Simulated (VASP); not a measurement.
All values below come from PBEsol GGA, VASP's PBE PAW potentials (set 64) (plane waves; VASP).

Input for VASP

**INCAR**
```
SYSTEM = LuIr2
PREC = Accurate
ENCUT = 300
EDIFF = 1E-6
NELM = 100
ALGO = Normal
LREAL = .FALSE.
LASPH = .TRUE.
ISMEAR = -1
SIGMA = 0.136
GGA = PS
LMAXMIX = 6
LWAVE = .FALSE.
LCHARG = .FALSE.
ISIF = 2
```

### KPOINTS
```
Automatic mesh
0
G
  6 6 6
0 0 0
```

### KPOINTS_OPT
```
k-points along high-symmetry lines
10
Line-mode
Reciprocal
  0.000000   0.000000   0.000000 ! GAMMA
  0.500000   0.000000   0.500000 ! X

  0.500000   0.000000   0.500000 ! X
  0.625000   0.250000   0.625000 ! U

  0.375000   0.375000   0.750000 ! K
  0.000000   0.000000   0.000000 ! GAMMA

  0.000000   0.000000   0.000000 ! GAMMA
  0.500000   0.500000   0.500000 ! L

  0.500000   0.500000   0.500000 ! L
  0.500000   0.250000   0.750000 ! W

  0.500000   0.250000   0.750000 ! W
  0.500000   0.000000   0.500000 ! X
```

**POSCAR**
```
LuIr2
1.0
  0.0000000000   3.6889360000   3.6889360000
  3.6889360000   0.0000000000   3.6889360000
  3.6889360000   3.6889360000   0.0000000000
Lu Ir
2 4
Direct
  0.7500000000   0.7500000000   0.7500000000
  0.5000000000   0.5000000000   0.5000000000
  0.1250000000   0.6250000000   0.1250000000
  0.1250000000   0.1250000000   0.1250000000
  0.6250000000   0.1250000000   0.1250000000
  0.1250000000   0.1250000000   0.6250000000
```

POTCAR, in this order: Lu_3 Ir (PBE.64 set). Program: vasp_std.

### Question
What will the output report for the number of irreducible k-points (NKPTS), largest plane-wave count, number of space-group operations, FFT grid (NGX, NGY, NGZ)?

### Answer

```json
{
 "number of irreducible k-points (NKPTS)": "16",
 "largest_plane_wave_count": "1243",
 "number_of_space_group_operations": "48",
 "FFT grid (NGX, NGY, NGZ)": "30 × 30 × 30"
}
```

The structure comes from a computed database's LuIr2 entry (Fd-3m); how it stands against other phases isn't given here. The cell was not relaxed at this level.
